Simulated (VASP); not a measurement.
Output of a VASP run:

OSZICAR:
```
       N       E                     dE             d eps       ncg     rms          rms(c)
DAV:   1     0.800232471940E+02    0.80023E+02   -0.89020E+03   421   0.225E+03
DAV:   2     0.115392591039E+01   -0.78869E+02   -0.76607E+02   421   0.413E+02
DAV:   3    -0.854415471670E+01   -0.96981E+01   -0.95558E+01   526   0.101E+02
DAV:   4    -0.881694254720E+01   -0.27279E+00   -0.27271E+00   476   0.178E+01
DAV:   5    -0.882332541971E+01   -0.63829E-02   -0.63825E-02   558   0.289E+00    0.322E+00
DAV:   6    -0.841431360330E+01    0.40901E+00   -0.59187E-01   516   0.431E+00    0.168E+00
DAV:   7    -0.833262277250E+01    0.81691E-01   -0.29227E-01   501   0.379E+00    0.544E-01
DAV:   8    -0.833357575534E+01   -0.95298E-03   -0.18387E-02   516   0.236E+00    0.125E-01
DAV:   9    -0.833347957299E+01    0.96182E-04   -0.14786E-03   506   0.740E-01    0.279E-02
DAV:  10    -0.833350038894E+01   -0.20816E-04   -0.96957E-05   461   0.834E-02    0.115E-02
DAV:  11    -0.833350785496E+01   -0.74660E-05   -0.17039E-05   486   0.476E-02    0.383E-03
DAV:  12    -0.833350793662E+01   -0.81658E-07   -0.24658E-06   496   0.185E-02    0.117E-03
DAV:  13    -0.833350774866E+01    0.18795E-06   -0.19938E-07   445   0.341E-03    0.496E-04
DAV:  14    -0.833350768175E+01    0.66907E-07   -0.15210E-08   283   0.144E-03
   1 F= -.89876915E+01 E0= -.89876657E+01  d E =-.515853E-04
```

File OUTCAR:
```
------------------------ aborting loop because EDIFF is reached ----------------------------------------
 Edisp (eV)   -0.65418
  FORCE on cell =-STRESS in cart. coord.  units (eV):
  Direction    XX          YY          ZZ          XY          YZ          ZX
  --------------------------------------------------------------------------------------
  Total      -1.08100    -1.08100    -1.08100     0.00000     0.00000    -0.00000
  in kB     -25.83709   -25.83709   -25.83709     0.00000     0.00000    -0.00000
  external pressure =      -25.84 kB  Pullay stress =        0.00 kB
  volume of cell :       67.03
      direct lattice vectors                 reciprocal lattice vectors
     0.000000000  3.224190149  3.224190149    -0.155077702  0.155077702  0.155077702
     3.224190149  0.000000000  3.224190149     0.155077702 -0.155077702  0.155077702
     3.224190149  3.224190149  0.000000000     0.155077702  0.155077702 -0.155077702
  FREE ENERGIE OF THE ION-ELECTRON SYSTEM (eV)
  ---------------------------------------------------
  free  energy   TOTEN  =        -8.9876914505 eV

  energy  without entropy=       -8.9876398652  energy(sigma->0) =       -8.98766566
```
(Selected blocks of OUTCAR.)

POSCAR:
```
Mg2Ge
1
    0.0000000000     3.2241901488     3.2241901488
    3.2241901488     0.0000000000     3.2241901488
    3.2241901488     3.2241901488     0.0000000000
Mg Ge
2 1
Direct
  0.2500000000   0.2500000000   0.2500000000
  0.7500000000   0.7500000000   0.7500000000
  0.0000000000   0.0000000000   0.0000000000
```

Task: Reconstruct the remaining input files.

Result: One answer among several that fit: the input of the run itself, PBE GGA with D3 dispersion (zero damping), plane waves, VASP's PBE PAW potentials (set 64).

File KPOINTS:
```
Automatic mesh
0
G
  6 6 6
```

INCAR:
```
ALGO = Normal
EDIFF = 1E-7
ENCUT = 520
GGA = PE
ISIF = 2
ISMEAR = 0
IVDW = 11
LASPH = T
LCHARG = F
LMAXMIX = 4
LREAL = F
LWAVE = F
NELM = 100
PREC = Accurate
SIGMA = 0.05
SYSTEM = Mg2Ge
```

POTCAR, in this order: Mg Ge_d (PBE.64 set). Program: vasp_std.

The compound is Mg2Ge in the antifluorite structure. This cell is one point of a volume scan, at 1.06 of the reference volume.
